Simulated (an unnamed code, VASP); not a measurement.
## Mo2SeS3 (an interface model) in VASP and in the unnamed code

```
S Mo Se
1.0
     3.11677    0.00000    0.00000
    -1.55838    2.69920    0.00000
     0.00000    0.00000   24.52000
S Mo Se
3 2 1
Direct
  0.66667 0.33333 0.30587
  0.66667 0.33333 0.43312
  0.00000 0.00000 0.56362
  0.33333 0.66667 0.36949
  0.33333 0.66667 0.62602
  0.00000 0.00000 0.69413
```

Alike in both runs: task relaxation of the atoms; functional PBEsol; dispersion D3(BJ); k mesh 12 × 12 × 1; occupations gaussian, width 0.04 eV; no spin polarisation.

|  | VASP | unnamed code |
| --- | --- | --- |
| version | VASP 6.6.1 | unnamed code |
| potentials or method | VASP PAW PBE potentials, release 64 (S, Mo_sv, Se) | scalar-relativistic, plane waves, PAW |
| plane-wave cutoff (eV) | 520 | 420 |
| valence electrons in the cell | 52 | 62 |

```tsv
	VASP	unnamed code	unnamed code less VASP
gap on the k mesh at the Fermi level, each at its own relaxed structure (eV)	0.83	0.82	-0.010
energy change over the relaxation (meV/atom)	-14	-13	+0.3
```

The two sets of potentials don't hold the same shells in valence. The unnamed code warned: «structure_snapped_to_symmetry».

 Expect the measured gap to be larger: semilocal functionals such as PBEsol lack the derivative discontinuity.

Run times:

|  | VASP | unnamed code |
| --- | --- | --- |
| wall time | not given | 53 s |
| run on | 1 core | 2 threads |
| processor | Intel Xeon Platinum 8488C (Sapphire Rapids) | Intel Xeon Platinum 8488C (Sapphire Rapids) |
| launch command | `mpirun -np 1 vasp_std > vasp.out` | `dft run input.yaml --threads 2 --pin off --max-ram 5120MiB --backend cpu --events-out ev --progress --plain --runs-dir out` |

Each run was timed once on a host shared with other jobs, which can slow it. The unnamed code's time covers its whole relaxation, of 6 steps. The unnamed code was a development build.
